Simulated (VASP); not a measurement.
# InPtSeSN in VASP: single point with PBE

Aim: the single point of InPtSeSN with PBE.

Everything below comes from runs of VASP 6.6.1. Logs are shortened: lines on timing, memory, paths and dates and some standing lists are left out, and cuts for length are marked.

### Step 1. The cell of the first run

The cell holds a slab with vacuum, 5 atoms: a = 3.595 Å, b = 3.595 Å, c = 35.400 Å, α = 90.00°, β = 90.00°, γ = 120.00°.

### Step 2. Single point, PBE

Contents of INCAR:

```
SYSTEM = InPtSeSN
ALGO = Normal ; DIPOL = 0.5 0.5 0.505
EDIFF = 1E-6 ; ENCUT = 520
GGA = PE ; GGA_COMPAT = .False.
IDIPOL = 3 ; ISIF = 2
ISMEAR = 0 ; LASPH = .True.
LCHARG = .False. ; LDIPOL = .True.
LREAL = .False. ; LUSENCCL = .False.
LWAVE = .False. ; NBANDS = 28
NELM = 120 ; NELMDL = -8
PREC = Accurate ; SIGMA = 0.01
```

Contents of KPOINTS:

```
k-points
0
Gamma
  6 6 1
  0 0 0
```

Contents of POSCAR:

```
InPtSeSN
1.0
    3.5953674330      0.0000000000      0.0000000000
   -1.7976837165      3.1136795329      0.0000000000
    0.0000000000      0.0000000000     35.4000000000
Pt S Se In N
1 1 1 1 1
Direct
    0.0000000000      0.0000000000      0.4528839882
    0.3333333333      0.6666666667      0.4877418232
    0.6666666667      0.3333333333      0.4141336620
    0.6666666667      0.3333333333      0.5841000092
    0.3333333333      0.6666666667      0.5858663380
```

Potentials or basis: VASP PAW PBE potentials, release 64 (Pt, S, Se, In_d, N).

The run is started by

```bash
cat potpaw_PBE.64/Pt/POTCAR potpaw_PBE.64/S/POTCAR potpaw_PBE.64/Se/POTCAR potpaw_PBE.64/In_d/POTCAR potpaw_PBE.64/N/POTCAR > POTCAR
mpirun -np 1 vasp_std > vasp.out
```

OUTCAR:

```text
SYSTEM = InPtSeSN
   EDIFF = 1E-6
   ENCUT = 520
   GGA = PE
   ISIF = 2
   ISMEAR = 0
   LASPH = .True.
   LREAL = .False.
   NELM = 120
   NELMDL = -8
   PREC = Accurate

 ion  position               nearest neighbor table
   1  0.000  0.000  0.453-   2 2.41   2 2.41   2 2.41   3 2.49   3 2.49   3 2.49
   2  0.333  0.667  0.488-   1 2.41   1 2.41   1 2.41
   3  0.667  0.333  0.414-   1 2.49   1 2.49   1 2.49
   4  0.667  0.333  0.584-   5 2.08   5 2.08   5 2.08
   5  0.333  0.667  0.586-   4 2.08   4 2.08   4 2.08

  LATTYP: Found a hexagonal cell.
 ALAT       =     3.5953674330
 C/A-ratio  =     9.8460034085

  Lattice vectors:

 A1 = (   3.5953674330,   0.0000000000,   0.0000000000)
 A2 = (  -1.7976837165,   3.1136795329,   0.0000000000)
 A3 = (   0.0000000000,   0.0000000000,  35.4000000000)

Analysis of symmetry for initial positions (statically):
=====================================================================
 Subroutine PRICEL returns:
 Original cell was already a primitive cell.

 Routine SETGRP: Setting up the symmetry group for a
 hexagonal supercell.

 Subroutine GETGRP returns: Found  6 space group operations
 (whereof  6 operations were pure point group operations)
 out of a pool of 24 trial point group operations.

The static configuration has the point symmetry C_3v.

Analysis of symmetry for dynamics (positions and initial velocities):
=====================================================================
 Subroutine PRICEL returns:
 Original cell was already a primitive cell.

 Routine SETGRP: Setting up the symmetry group for a
 hexagonal supercell.

 Subroutine GETGRP returns: Found  6 space group operations
 (whereof  6 operations were pure point group operations)
 out of a pool of 24 trial point group operations.

The dynamic configuration has the point symmetry C_3v.

 Subroutine INISYM returns: Found  6 space group operations
 (whereof  6 operations are pure point group operations),
 and found     1 'primitive' translations

----------------------------------------------------------------------------------------

                                     Primitive cell

  volume of cell :     396.2967

  direct lattice vectors                    reciprocal lattice vectors
     3.595367433  0.000000000  0.000000000     0.278135690  0.160581715 -0.000000000
    -1.797683716  3.113679533  0.000000000     0.000000000  0.321163430  0.000000000
     0.000000000  0.000000000 35.400000000     0.000000000 -0.000000000  0.028248588

  length of vectors
     3.595367433  3.595367433 35.400000000     0.321163430  0.321163430  0.028248588

  position of ions in fractional coordinates (direct lattice)
     0.000000000  0.000000000  0.452883988
     0.333333333  0.666666667  0.487741823
     0.666666667  0.333333333  0.414133662
     0.666666667  0.333333333  0.584100009
     0.333333333  0.666666667  0.585866338

  ion indices of the primitive-cell ions
   primitive index   ion index
                 1           1
                 2           2
                 3           3
                 4           4
                 5           5

----------------------------------------------------------------------------------------

 KPOINTS: k-points

Automatic generation of k-mesh.
 Grid dimensions read from file:
 generate k-points for:    6    6    1

 Generating k-lattice:

  Cartesian coordinates                     Fractional coordinates (reciprocal lattice)
     0.046355948  0.026763619 -0.000000000     0.166666667  0.000000000  0.000000000
     0.000000000  0.053527238  0.000000000     0.000000000  0.166666667  0.000000000
     0.000000000 -0.000000000  0.028248588     0.000000000  0.000000000  1.000000000

  Length of vectors
     0.053527238  0.053527238  0.028248588

  Shift w.r.t. Gamma in fractional coordinates (k-lattice)
     0.000000000  0.000000000  0.000000000

 Subroutine IBZKPT returns following result:
 ===========================================

 Found      7 irreducible k-points:

 Following reciprocal coordinates:
            Coordinates               Weight
  0.000000  0.000000  0.000000      1.000000
  0.166667  0.000000  0.000000      6.000000
  0.333333  0.000000  0.000000      6.000000
  0.500000  0.000000  0.000000      3.000000
  0.166667  0.166667  0.000000      6.000000
  0.333333  0.166667  0.000000     12.000000
  0.333333  0.333333  0.000000      2.000000
   k-points           NKPTS =      7   k-points in BZ     NKDIM =      7   number of bands    NBANDS=     28
   number of dos      NEDOS =    301   number of ions     NIONS =      5
   total plane-waves  NPLWV = 211680
   dimension x,y,z NGX =    28 NGY =   28 NGZ =  270
   dimension x,y,z NGXF=    56 NGYF=   56 NGZF=  540
   ions per type =               1   1   1   1   1
   NGX,Y,Z   is equivalent  to a cutoff of  12.95, 12.95, 12.68 a.u.
   NGXF,Y,Z  is equivalent  to a cutoff of  25.89, 25.89, 25.36 a.u.
 SYSTEM =  InPtSeSN
   PREC   = accura    normal or accurate (medium, high low for compatibility)
   ISTART =      0    job   : 0-new  1-cont  2-samecut
   ICHARG =      2    charge: 1-file 2-atom 10-const
   ISPIN  =      1    spin polarized calculation?
   LNONCOLLINEAR =      F non collinear calculations
   LSORBIT =      F    spin-orbit coupling
   LASPH  =      T    aspherical Exc in radial PAW
   ENCUT  =  520.0 eV  38.22 Ry    6.18 a.u.   6.69  6.69 65.82*2*pi/ulx,y,z
   NELM   =    120;   NELMIN=  2; NELMDL= -8     # of ELM steps
   EDIFF  = 0.1E-05   stopping-criterion for ELM
   LREAL  =      F    real-space projection
   EDIFFG = 0.1E-04   stopping-criterion for IOM
   NSW    =      0    number of steps for IOM
   IBRION =     -1    ionic relax: 0-MD 1-quasi-New 2-CG
   NFREE  =      0    steps in history (QN), initial steepest desc. (CG)
   ISIF   =      2    stress and relaxation
   ISYM   =      2    0-nonsym 1-usesym 2-fastsym
   POTIM  = 0.5000    time-step for ionic-motion
   TEBEG  =    0.0;   TEEND  =   0.0 temperature during run
   PSTRESS=    0.0 pullay stress
   NELECT =      40.0000    total number of electrons
   NUPDOWN=      -1.0000    fix difference up-down
   EMIN   =  10.00;   EMAX   =-10.00  energy-range for DOS
   EFERMI =   0.00;   METHOD = LEGACY
   ISMEAR =     0;   SIGMA  =   0.01  broadening in eV -4-tet -1-fermi 0-gaus
   EFERMI_NEDOS =   21; number of points for ismear=-14 and -15
   IALGO  =     38    algorithm
   IMIX   =      4    mixing-type and parameters
     AMIX     =   0.40;   BMIX     =  1.00
     AMIX_MAG =   1.60;   BMIX_MAG =  1.00
  volume/ion in A,a.u.               =      79.26       534.87
  Fermi-wavevector in a.u.,A,eV,Ry     =   0.762233  1.440412  7.904983  0.581000
  Thomas-Fermi vector in A             =   1.861649
   LORBIT       =      0    0 simple, 1 ext, 2 COOP (PROOUT), +10 PAW based schemes
   GGA     = PE    functional components
   LHFCALC =     F    Hartree Fock is set to
   AEXX    =    0.0000 exact exchange contribution
   IVDW    =     0    specifies the selected vdW correction
   LEPSILON=     F    determine dielectric tensor
   LRPA    =     F    only Hartree local field effects (RPA)
 non-spin polarized calculation
 Gauss-broadening in eV      SIGMA  =   0.01
  energy-cutoff  :      520.00
  volume of cell :      396.30
 maximum number of plane-waves:     10763
 NGX is ok and might be reduce to    28
   NGX = 13   NGY = 13   NGZ =131

 dipolmoment           0.000000      0.000000     -0.094416 electrons x Angstroem

 number of electron      39.9999995 magnetization

 dipolmoment           0.000000      0.000000      0.015549 electrons x Angstroem

 Free energy of the ion-electron system (eV)
  ---------------------------------------------------
  ext. energy  EPLUGINS =         0.00000000
  ---------------------------------------------------
  free energy    TOTEN  =       -24.61530018 eV

  energy without entropy =      -24.61530018  energy(sigma->0) =      -24.61530018

 E-fermi :  -2.2431     XC(G=0):  -2.8744

 val. band max:       -2.3453956617   @ k =   0.3333   0.3333   0.0000
 cond. band min:      -1.6322746238   @ k =   0.0000   0.0000   0.0000
 fundamental gap:      0.7131210380
 Fermi energy:        -2.2431076070

 k-point     1 :       0.0000    0.0000    0.0000
  band No.  band energies     occupation
      1     -17.3240      2.00000
      2     -17.0818      2.00000
      3     -15.7163      2.00000
      4     -15.7163      2.00000
      5     -15.4631      2.00000
      6     -15.4631      2.00000
[... 20 lines left out ...]
     27       2.6421      0.00000
     28       2.7523      0.00000

 k-point     2 :       0.1667    0.0000    0.0000
  band No.  band energies     occupation
      1     -17.0197      2.00000
      2     -16.9887      2.00000
      3     -15.7266      2.00000
      4     -15.6358      2.00000
      5     -15.4979      2.00000
      6     -15.4681      2.00000
[... 20 lines left out ...]
     27       3.1455      0.00000
     28       3.4254      0.00000

 k-point     3 :       0.3333    0.0000    0.0000
  band No.  band energies     occupation
      1     -16.9088      2.00000
      2     -16.2439      2.00000
      3     -15.6847      2.00000
      4     -15.5632      2.00000
      5     -15.4899      2.00000
      6     -15.4557      2.00000
[... 20 lines left out ...]
     27       3.9978      0.00000
     28       4.2034      0.00000

 k-point     4 :       0.5000    0.0000    0.0000
  band No.  band energies     occupation
      1     -16.8908      2.00000
      2     -15.8051      2.00000
      3     -15.6399      2.00000
      4     -15.5923      2.00000
      5     -15.4881      2.00000
      6     -15.3797      2.00000
[... 20 lines left out ...]
     27       4.2359      0.00000
     28       4.9336      0.00000

 k-point     5 :       0.1667    0.1667    0.0000
  band No.  band energies     occupation
      1     -16.9156      2.00000
      2     -16.4534      2.00000
      3     -15.7268      2.00000
      4     -15.5428      2.00000
      5     -15.5108      2.00000
      6     -15.4762      2.00000
[... 20 lines left out ...]
     27       3.7893      0.00000
     28       3.9411      0.00000

 k-point     6 :       0.3333    0.1667    0.0000
  band No.  band energies     occupation
      1     -16.8570      2.00000
      2     -15.8019      2.00000
      3     -15.6856      2.00000
      4     -15.5803      2.00000
      5     -15.5029      2.00000
      6     -15.4042      2.00000
[... 20 lines left out ...]
     27       4.5807      0.00000
     28       5.0078      0.00000

 k-point     7 :       0.3333    0.3333    0.0000
  band No.  band energies     occupation
      1     -16.8140      2.00000
      2     -15.6987      2.00000
      3     -15.6105      2.00000
      4     -15.5743      2.00000
      5     -15.5269      2.00000
      6     -15.4007      2.00000
[... 20 lines left out ...]
     27       5.1391      0.00000
     28       5.4482      0.00000

------------------------ aborting loop because EDIFF is reached ----------------------------------------

 vacuum level on the upper side and lower side of the slab       (xc-potential included)         0.118        -0.130

  FORCE on cell =-STRESS in cart. coord.  units (eV):
  Direction    XX          YY          ZZ          XY          YZ          ZX
  --------------------------------------------------------------------------------------
  -------------------------------------------------------------------------------------
  Total        1.2479813      1.2479813      0.7170665      0.0000000     -0.0000000      0.0000000
  in kB        5.0454302      5.0454302      2.8990091      0.0000000     -0.0000000      0.0000000
  external PRESSURE =       4.3299565 kB  Pullay stress =       0.0000000 kB

 VOLUME and BASIS-vectors are now :
 -----------------------------------------------------------------------------
  energy-cutoff  :      520.00
  volume of cell :      396.30
      direct lattice vectors                 reciprocal lattice vectors
     3.595367433  0.000000000  0.000000000     0.278135690  0.160581715 -0.000000000
    -1.797683716  3.113679533  0.000000000     0.000000000  0.321163430  0.000000000
     0.000000000  0.000000000 35.400000000     0.000000000 -0.000000000  0.028248588

 POSITION                                       TOTAL-FORCE (eV/Angst)
 -----------------------------------------------------------------------------------
      0.00000      0.00000     16.03209         0.000000     -0.000000     -0.024323
     -0.00000      2.07579     17.26606        -0.000000      0.000000     -0.029736
      1.79768      1.03789     14.66033         0.000000     -0.000000     -0.090219
      1.79768      1.03789     20.67714        -0.000000      0.000000      0.105535
     -0.00000      2.07579     20.73967        -0.000000      0.000000      0.038743
 -----------------------------------------------------------------------------------
    total drift:                                0.000001     -0.000001     -0.000283

  FREE ENERGIE OF THE ION-ELECTRON SYSTEM (eV)
  ---------------------------------------------------
  free  energy   TOTEN  =       -24.6153001786 eV

  energy  without entropy=      -24.6153001786  energy(sigma->0) =      -24.61530018

 vacuum level on the upper side and lower side of the slab         2.663         2.411
```

It took 50 s on 1 × NVIDIA H100 80GB with 1 thread of AMD EPYC 7R13 (Zen 3), shared host; peak memory 1.5 GiB.

Results:

| Item | Value |
| --- | --- |
| Free energy | -24.6153 eV |
| Largest force | 0.106 eV/Å |
| Band gap on the k mesh | 0.71 eV (least direct gap 0.82 eV) |

Forces on the atoms (eV/Å):
```
Pt   0.000  0.000 -0.024
S    0.000  0.000 -0.030
Se   0.000  0.000 -0.090
In   0.000  0.000  0.106
N    0.000  0.000  0.039
```

Levels at points of the mesh, in eV from the valence-band top:
```
           k point  band 17  band 18  band 19  band 20  band 21  band 22  band 23  band 24
(0.00, 0.00, 0.00)    -0.94    -0.94    -0.10    -0.10     0.71     2.24     2.24     3.96
(0.50, 0.00, 0.00)    -2.67    -2.43    -1.74    -0.20     1.77     1.96     3.50     4.13
```

Caveat: spin-orbit coupling is left out, which moves the levels of the heavy elements.
